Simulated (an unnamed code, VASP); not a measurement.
# Cu (Cu wire along [100], 4 atoms a period): VASP beside the unnamed code, part 2 of 3

Aim: how closely do two programs agree when they are given the same cell, functional and k mesh? Of the first pair: The structure shown is the start of the unnamed-code relaxation below; VASP solves that cell, so the two are compared at the walk's first step.

VASP 6.6.1 and the unnamed code.

So far: The starting structure; the unnamed code: relaxation, PBE.

## (3) VASP: single point, PBE, start cell, pair 1

Level of this step: PBE, zero-moment start; plane waves and PAW (Cu) (VASP).

The same cell, functional, mesh and smearing now go to VASP, with its own data sets.

Lines of VASP's logs that name or quote its potential files are left out.

The input, INCAR:

```
SYSTEM = Cu
PREC = Accurate
ENCUT = 520
EDIFF = 1E-06
NELM = 200
ISMEAR = -1
SIGMA = 0.1
LREAL = .FALSE.
ALGO = Normal
GGA = PE
NBANDS = 172
ISPIN = 2
MAGMOM = 0 0 0 0 -0 -0 0 0 0 0 -0 -0 -0 -0 -0 0 -0 0 0 0 0 0 0 -0 0 0 0
LASPH = .TRUE.
LMAXMIX = 4
LORBIT = 11
LWAVE = .FALSE.
LCHARG = .FALSE.
ISIF = 2
GGA_COMPAT = .FALSE.
KPAR = 2
```

The input, POSCAR:

```
Cu
1.0
    8.6150000000      0.0000000000      0.0000000000
    0.0000000000      8.6150000000      0.0000000000
    0.0000000000      0.0000000000     17.3188913778
Cu
27
Direct
    0.3778917005      0.3778917005      0.0000000000
    0.6221082995      0.6221082995      0.0000000000
    0.3778917005      0.6221082995      0.0714285905
    0.6221082995      0.3778917005      0.0714285905
    0.3778917005      0.3778917005      0.1428571232
    0.6221082995      0.6221082995      0.1428571232
    0.3778917005      0.6221082995      0.2142857137
    0.6221082995      0.3778917005      0.2142857137
    0.3778917005      0.3778917005      0.2857143042
    0.6221082995      0.6221082995      0.2857143042
    0.3778917005      0.6221082995      0.3571428370
    0.6221082995      0.3778917005      0.3571428370
    0.3813739988      0.3836955311      0.4285714275
    0.6221082995      0.6221082995      0.4285714275
    0.6221082995      0.3778917005      0.5000000180
    0.3778917005      0.3778917005      0.5714285507
    0.6221082995      0.6221082995      0.5714285507
    0.3778917005      0.6221082995      0.6428571412
    0.6221082995      0.3778917005      0.6428571412
    0.3778917005      0.3778917005      0.7142857317
    0.6221082995      0.6221082995      0.7142857317
    0.3778917005      0.6221082995      0.7857142644
    0.6221082995      0.3778917005      0.7857142644
    0.3778917005      0.3778917005      0.8571428549
    0.6221082995      0.6221082995      0.8571428549
    0.3778917005      0.6221082995      0.9285714454
    0.6221082995      0.3778917005      0.9285714454
```

The input, KPOINTS:

```
Automatic mesh
0
Gamma
1 1 2
0 0 0
```

The projector-augmented-wave data sets are Cu (PBE family, release 64).

Started as:

```console
mpirun -np 4 vasp_std
```

Numbers of over 12 decimals in the logs are rounded to 6 here.

Log:

```text
[banner, memory and clock lines left out]
running    4 mpi-ranks, on    1 nodes
 distrk:  each k-point on    2 cores,    2 groups
 distr:  one band on    1 cores,    2 groups

 POSCAR found type information on POSCAR Cu
 POSCAR found :  1 types and      27 ions
|                                                                             |
|               ----> ADVICE to this user running VASP <----                  |
|                                                                             |
|     You have a (more or less) 'large supercell' and for larger cells it     |
|     might be more efficient to use real-space projection operators.         |
|     Therefore, try LREAL= Auto in the INCAR file.                           |
|     Mind: For very accurate calculation, you might also keep the            |
|     reciprocal projection scheme (i.e. LREAL=.FALSE.).                      |
|                                                                             |

 LDA part: xc-table for (Slater+PW92), standard interpolation
 POSCAR, INCAR and KPOINTS ok, starting setup
 FFT: planning ... GRIDC
 FFT: planning ... GRID_SOFT
 FFT: planning ... GRID
 WAVECAR not read
 entering main loop
       N       E                     dE             d eps       ncg     rms          rms(c)
DAV:   1     0.252266418542E+04    0.25227E+04   -0.11783E+05  1376   0.184E+03
DAV:   2     0.169104313728E+03   -0.23536E+04   -0.23006E+04  1376   0.411E+02
DAV:   3    -0.707846309787E+02   -0.23989E+03   -0.21813E+03  1424   0.187E+02
DAV:   4    -0.881649325797E+02   -0.17380E+02   -0.16629E+02  1968   0.586E+01
DAV:   5    -0.886667542509E+02   -0.50182E+00   -0.49905E+00  1760   0.111E+01    0.300E+01
DAV:   6    -0.818947854806E+02    0.67720E+01   -0.19695E+02  1576   0.104E+02    0.167E+01
DAV:   7    -0.744433683473E+02    0.74514E+01   -0.41598E+01  1612   0.515E+01    0.314E+00
DAV:   8    -0.745593508091E+02   -0.11598E+00   -0.59292E+00  1584   0.380E+01    0.389E+00
DAV:   9    -0.744260507489E+02    0.13330E+00   -0.15373E+00  1968   0.207E+01    0.277E+00
DAV:  10    -0.743313654091E+02    0.94685E-01   -0.37492E-01  2352   0.820E+00    0.159E+00
DAV:  11    -0.743111722075E+02    0.20193E-01   -0.49755E-01  1616   0.779E+00    0.715E-01
DAV:  12    -0.743041735401E+02    0.69987E-02   -0.93984E-02  1584   0.332E+00    0.682E-01
DAV:  13    -0.742935958839E+02    0.10578E-01   -0.29190E-02  1632   0.249E+00    0.371E-01
DAV:  14    -0.742923460458E+02    0.12498E-02   -0.19847E-02  1824   0.159E+00    0.107E-01
DAV:  15    -0.742952129169E+02   -0.28669E-02   -0.77022E-03  1760   0.796E-01    0.141E-01
DAV:  16    -0.742960563727E+02   -0.84346E-03   -0.17739E-03  1440   0.767E-01    0.794E-02
DAV:  17    -0.742969169822E+02   -0.86061E-03   -0.16801E-03  1624   0.441E-01    0.379E-02
DAV:  18    -0.742970930408E+02   -0.17606E-03   -0.31521E-04  1728   0.221E-01    0.389E-02
DAV:  19    -0.742970817081E+02    0.11333E-04   -0.14924E-04  1520   0.193E-01    0.216E-02
DAV:  20    -0.742970951844E+02   -0.13476E-04   -0.12101E-04  1752   0.109E-01    0.137E-02
DAV:  21    -0.742971103005E+02   -0.15116E-04   -0.22122E-05  1568   0.768E-02    0.127E-02
DAV:  22    -0.742971293953E+02   -0.19095E-04   -0.19362E-05  1920   0.552E-02    0.522E-03
DAV:  23    -0.742971323375E+02   -0.29422E-05   -0.42768E-06  1240   0.251E-02    0.252E-03
DAV:  24    -0.742971331644E+02   -0.82694E-06   -0.13241E-06   832   0.177E-02
   1 F= -.74297133E+02 E0= -.74160508E+02  d E =-.273251E+00  mag=    -0.0000
```

Parts of OUTCAR (step 3):

```text
ion  position               nearest neighbor table
   1  0.378  0.378  0.000-  26 2.44  27 2.44   3 2.44   4 2.44   5 2.47  24 2.47
   2  0.622  0.622  0.000-  26 2.44  27 2.44   3 2.44   4 2.44   6 2.47  25 2.47
   3  0.378  0.622  0.071-   5 2.44   6 2.44   1 2.44   2 2.44   7 2.47  26 2.47
   4  0.622  0.378  0.071-   5 2.44   6 2.44   1 2.44   2 2.44   8 2.47  27 2.47
   5  0.378  0.378  0.143-   3 2.44   4 2.44   7 2.44   8 2.44   1 2.47   9 2.47
   6  0.622  0.622  0.143-   3 2.44   4 2.44   7 2.44   8 2.44   2 2.47  10 2.47
   7  0.378  0.622  0.214-   5 2.44   6 2.44   9 2.44  10 2.44   3 2.47  11 2.47
   8  0.622  0.378  0.214-   5 2.44   6 2.44   9 2.44  10 2.44   4 2.47  12 2.47
   9  0.378  0.378  0.286-  11 2.44  12 2.44   7 2.44   8 2.44   5 2.47  13 2.47
  10  0.622  0.622  0.286-  11 2.44  12 2.44   7 2.44   8 2.44  14 2.47   6 2.47
  11  0.378  0.622  0.357-  13 2.40  10 2.44   9 2.44  14 2.44   7 2.47
  12  0.622  0.378  0.357-  13 2.42  10 2.44   9 2.44  14 2.44   8 2.47  15 2.47
  13  0.381  0.384  0.429-  11 2.40  15 2.42  12 2.42  16 2.47   9 2.47
  14  0.622  0.622  0.429-  15 2.44  12 2.44  11 2.44  17 2.47  10 2.47
  15  0.622  0.378  0.500-  13 2.42  16 2.44  17 2.44  14 2.44  19 2.47  12 2.47
  16  0.378  0.378  0.571-  15 2.44  18 2.44  19 2.44  20 2.47  13 2.47
  17  0.622  0.622  0.571-  15 2.44  18 2.44  19 2.44  14 2.47  21 2.47
  18  0.378  0.622  0.643-  16 2.44  17 2.44  20 2.44  21 2.44  22 2.47
  19  0.622  0.378  0.643-  16 2.44  17 2.44  20 2.44  21 2.44  15 2.47  23 2.47
  20  0.378  0.378  0.714-  22 2.44  23 2.44  18 2.44  19 2.44  24 2.47  16 2.47
  21  0.622  0.622  0.714-  22 2.44  23 2.44  18 2.44  19 2.44  25 2.47  17 2.47
  22  0.378  0.622  0.786-  20 2.44  21 2.44  24 2.44  25 2.44  18 2.47  26 2.47
  23  0.622  0.378  0.786-  20 2.44  21 2.44  24 2.44  25 2.44  19 2.47  27 2.47
  24  0.378  0.378  0.857-  22 2.44  23 2.44  26 2.44  27 2.44  20 2.47   1 2.47
  25  0.622  0.622  0.857-  22 2.44  23 2.44  26 2.44  27 2.44  21 2.47   2 2.47
  26  0.378  0.622  0.929-   1 2.44   2 2.44  24 2.44  25 2.44   3 2.47  22 2.47
  27  0.622  0.378  0.929-   1 2.44   2 2.44  24 2.44  25 2.44   4 2.47  23 2.47

  LATTYP: Found a simple tetragonal cell.
 ALAT       =     8.6150000000
 C/A-ratio  =     2.0103182098

 Subroutine GETGRP returns: Found  1 space group operations
 (whereof  1 operations were pure point group operations)

The static configuration has the point symmetry C_1 .

 Found      2 irreducible k-points:

   k-points           NKPTS =      2   k-points in BZ     NKDIM =      2   number of bands    NBANDS=    172

   dimension x,y,z NGX =    64 NGY =   64 NGZ =  140
   dimension x,y,z NGXF=   128 NGYF=  128 NGZF=  280

   ENCUT  =  520.0 eV  38.22 Ry    6.18 a.u.  16.02 16.02 32.20*2*pi/ulx,y,z

   NELECT =     297.0000    total number of electrons

 k-points in reciprocal lattice and weights: Automatic mesh
   0.00000000  0.00000000  0.00000000       0.500
   0.00000000  0.00000000  0.50000000       0.500

 average (electrostatic) potential at core
       1 -72.0612       2 -72.0612       3 -72.0634       4 -72.0750       5 -72.0642
       6 -72.0642       7 -72.0592       8 -72.0564       9 -72.0196      10 -72.0222
      11 -71.9278      12 -72.0217      13 -71.9082      14 -71.8731      15 -72.0929
      16 -71.8648      17 -71.8645      18 -71.9112      19 -72.0143      20 -72.0221
      21 -72.0221      22 -72.0590      23 -72.0559      24 -72.0641      25 -72.0642
      26 -72.0635      27 -72.0746

 E-fermi :  -1.3186

 spin component 1
 k-point     1 :       0.0000    0.0000    0.0000
  band No.  band energies     occupation
    ...
    144      -2.1532      0.99976
    145      -2.1340      0.99971
    146      -2.0051      0.99896
    147      -1.5311      0.89336
    148      -1.4808      0.83510
    149      -1.1903      0.21704
    150      -1.1483      0.15405
    151      -1.0686      0.07587
    152      -0.8636      0.01045
    153      -0.4150      0.00012
    ...

 k-point     2 :       0.0000    0.0000    0.5000
  band No.  band energies     occupation
    ...
    145      -2.2819      0.99993
    146      -1.7660      0.98873
    147      -1.7259      0.98326
    148      -1.7091      0.98026
    149      -1.5030      0.86339
    150      -0.3657      0.00007
    151      -0.3358      0.00005
    152      -0.2672      0.00003
    153      -0.2630      0.00003
    154      -0.2598      0.00003
    ...

 spin component 2
 k-point     1 :       0.0000    0.0000    0.0000
  band No.  band energies     occupation
    ...
    144      -2.1532      0.99976
    145      -2.1340      0.99971
    146      -2.0051      0.99896
    147      -1.5311      0.89336
    148      -1.4808      0.83510
    149      -1.1903      0.21704
    150      -1.1483      0.15405
    151      -1.0686      0.07587
    152      -0.8636      0.01045
    153      -0.4150      0.00012
    ...

  Total        1.5760086      1.5260289     -0.7141430     -0.4809789     -0.1513907      0.0034563
  in kB        1.9644388      1.9021409     -0.8901539     -0.5995231     -0.1887031      0.0043082
  external PRESSURE =       0.9921419 kB  Pullay stress =       0.0000000 kB

  energy-cutoff  :      520.00
  volume of cell :     1285.38
      direct lattice vectors                 reciprocal lattice vectors
     8.615000000  0.000000000  0.000000000     0.116076611  0.000000000  0.000000000
     0.000000000  8.615000000  0.000000000     0.000000000  0.116076611  0.000000000
     0.000000000  0.000000000 17.318891378     0.000000000  0.000000000  0.057740416

 POSITION                                       TOTAL-FORCE (eV/Angst)
 -----------------------------------------------------------------------------------
      3.25554      3.25554      0.00000        -0.020558      0.004526     -0.000110
      5.35946      5.35946      0.00000        -0.004335      0.019619      0.000098
      3.25554      5.35946      1.23706        -0.028092      0.028083     -0.004250
      5.35946      3.25554      1.23706         0.017278     -0.016725     -0.002082
      3.25554      3.25554      2.47413        -0.023539     -0.006385     -0.012493
      5.35946      5.35946      2.47413         0.005336      0.023961     -0.010955
      3.25554      5.35946      3.71119        -0.024637      0.022419      0.019144
      5.35946      3.25554      3.71119         0.040037     -0.042083      0.063035
      3.25554      3.25554      4.94825         0.002211      0.010965      0.071178
      5.35946      5.35946      4.94825        -0.003585      0.001092      0.071148
      3.25554      5.35946      6.18532         0.082075      0.034185     -0.063541
      5.35946      3.25554      6.18532         0.044798      0.025012      0.003100
      3.28554      3.30554      7.42238         0.005551      0.026166      0.236232
      5.35946      5.35946      7.42238        -0.147170     -0.147658      0.160913
      5.35946      3.25554      8.65945         0.006737      0.061196      0.046619
      3.25554      3.25554      9.89651         0.150315      0.145443     -0.154428
      5.35946      5.35946      9.89651        -0.141467     -0.146402     -0.157200
      3.25554      5.35946     11.13357         0.092592     -0.094900     -0.009530
      5.35946      3.25554     11.13357        -0.036202      0.034401     -0.049257
      3.25554      3.25554     12.37064         0.002874      0.009670     -0.074729
      5.35946      5.35946     12.37064        -0.008571     -0.002832     -0.077058
      3.25554      5.35946     13.60770        -0.023713      0.023676     -0.022724
      5.35946      3.25554     13.60770         0.040989     -0.040756     -0.064450
      3.25554      3.25554     14.84476        -0.022951     -0.005441      0.012490
      5.35946      5.35946     14.84476         0.005230      0.022445      0.012130
      3.25554      5.35946     16.08183        -0.028363      0.027647      0.004691
      5.35946      3.25554     16.08183         0.017160     -0.017321      0.002030
 -----------------------------------------------------------------------------------
    total drift:                               -0.001843      0.001298      0.000031

  FREE ENERGIE OF THE ION-ELECTRON SYSTEM (eV)
  ---------------------------------------------------
  free  energy   TOTEN  =       -74.2971331644 eV

  energy  without entropy=      -74.0238820798  energy(sigma->0) =      -74.16050762

 total charge
# of ion       s       p       d       tot
------------------------------------------
    1        0.469   0.242   9.231   9.943
    2        0.469   0.242   9.231   9.943
    3        0.474   0.242   9.226   9.942
    4        0.473   0.240   9.230   9.943
    5        0.471   0.241   9.231   9.943
    6        0.471   0.241   9.231   9.943
    7        0.468   0.242   9.230   9.940
    8        0.470   0.242   9.230   9.941
    9        0.465   0.243   9.232   9.940
   10        0.466   0.243   9.232   9.940
   11        0.464   0.201   9.252   9.916
   12        0.476   0.246   9.222   9.944
   13        0.476   0.214   9.233   9.923
   14        0.470   0.205   9.235   9.910
   15        0.470   0.246   9.220   9.936
   16        0.471   0.203   9.236   9.909
   17        0.471   0.203   9.235   9.909
   18        0.460   0.197   9.252   9.909
   19        0.475   0.244   9.222   9.940
   20        0.466   0.243   9.232   9.940
   21        0.466   0.243   9.232   9.940
   22        0.468   0.242   9.230   9.940
   23        0.470   0.242   9.230   9.941
   24        0.471   0.241   9.231   9.943
   25        0.471   0.241   9.231   9.943
   26        0.474   0.242   9.226   9.942
   27        0.473   0.240   9.230   9.943
--------------------------------------------------
tot         12.686   6.311 249.251 268.248

 magnetization (x)
# of ion       s       p       d       tot
------------------------------------------
    1        0.000  -0.000  -0.000  -0.000
    2        0.000  -0.000  -0.000  -0.000
    3        0.000   0.000  -0.000   0.000
    4       -0.000   0.000  -0.000  -0.000
    5        0.000   0.000  -0.000  -0.000
    6        0.000  -0.000  -0.000  -0.000
    7       -0.000   0.000   0.000   0.000
    8        0.000   0.000  -0.000  -0.000
    9        0.000  -0.000   0.000   0.000
   10        0.000  -0.000   0.000   0.000
   11       -0.000  -0.000   0.000   0.000
   12       -0.000  -0.000   0.000  -0.000
   13        0.000  -0.000  -0.000  -0.000
   14        0.000  -0.000   0.000   0.000
   15        0.000  -0.000   0.000   0.000
   16        0.000   0.000  -0.000  -0.000
   17        0.000   0.000  -0.000  -0.000
   18       -0.000   0.000   0.000   0.000
   19        0.000  -0.000   0.000   0.000
   20       -0.000   0.000   0.000   0.000
   21        0.000   0.000   0.000   0.000
   22       -0.000   0.000  -0.000   0.000
   23       -0.000  -0.000   0.000   0.000
   24        0.000  -0.000   0.000   0.000
   25        0.000   0.000   0.000   0.000
   26       -0.000   0.000  -0.000  -0.000
   27        0.000   0.000  -0.000   0.000
--------------------------------------------------
tot          0.000   0.000  -0.000   0.000
```

This run allows spin, but its moments start at zero, where symmetry between the spins tends to hold them. Its electron count is odd, so without a moment it is a metal by construction.

## (4) Comparison

Known differences besides the potentials themselves: the data sets hold 513 valence electrons in the unnamed code (on its default PAW (the set named soft_2) files) and 297 in VASP; the cutoff is 350 eV in the unnamed code and 520 eV in VASP; the unnamed code's log warns that its cutoff lies below the recommended one. Total energies have different zeros and are not compared.

Forces on 7 of the 27 atoms, those with the largest forces and the largest differences (eV/Å; atoms numbered as in POSCAR):

| atom | unnamed code x, y, z | VASP x, y, z |
| --- | --- | --- |
| Cu11 | 0.093, 0.022, -0.070 | 0.082, 0.034, -0.064 |
| Cu13 | 0.019, 0.034, 0.235 | 0.006, 0.026, 0.236 |
| Cu14 | -0.155, -0.159, 0.161 | -0.147, -0.148, 0.161 |
| Cu16 | 0.161, 0.152, -0.154 | 0.150, 0.145, -0.154 |
| Cu17 | -0.148, -0.157, -0.156 | -0.141, -0.146, -0.157 |
| Cu18 | 0.103, -0.106, -0.002 | 0.093, -0.095, -0.010 |
| Cu23 | 0.031, -0.031, -0.063 | 0.041, -0.041, -0.064 |

The forces differ by 8.1 meV/Å r.m.s., which is 12.3 % of the r.m.s. force of 0.066 eV/Å (both taken over all components). Moments aren't recorded for both runs of this pair, so they may hold unlike magnetic states.

## (5) the unnamed code: relaxation, PBE

This run makes the geometry at which the two programs are then compared.

The structure compared here is the end of the unnamed-code relaxation.

This is the run of step 2 again, met here at its other cell.

(Continued in part 3 of 3.)

[Lines on the potential files, build, host, timing and source positions are cut from VASP's logs without a mark.]

[Logs are printed without paths, hosts, clocks, repeated set-up lines and the standing remarks that a program may print on its own settings, such as how far it seeks lower states.]

[Hosts, paths, dates, database ids (printed as entryN), source tags and the programs' standing remarks are cut or masked in the printed files.]

[VASP runs that did not converge can be left out without a line of their own.]
